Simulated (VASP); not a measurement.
Data:

```
CELL_PARAMETERS angstrom
      0.00000     3.12360     3.12360
      3.12360     0.00000     3.12360
      3.12360     3.12360     0.00000
ATOMIC_POSITIONS crystal
  Mg 0.25000 0.25000 0.25000
  Mg 0.75000 0.75000 0.75000
  Si 0.00000 0.00000 0.00000
```

Computed with MS2 meta-GGA, VASP's PBE PAW potentials (set 64) (plane waves; VASP). Run with 520 eV cut-off, 6×6×6 Γ-centred mesh, Gaussian smearing of 0.050 eV, potentials Mg Si.

### Question
Predict the energy per atom (σ→0), pressure, band gap (on the k-mesh) with the smallest direct gap where there is one.

### Answer

* **band gap (on the k-mesh)**: 0.42 eV
* **smallest direct gap (on the k-mesh)**: 2.44 eV
* **energy per atom (σ→0)**: -652.7 kJ/mol of atoms
* **pressure**: 1.99 GPa

Total energies compare only between runs with the same potentials, cut-off and functional.

The compound is Mg2Si in the antifluorite structure. This cell is one point of a volume scan, at 0.97 of the reference volume.
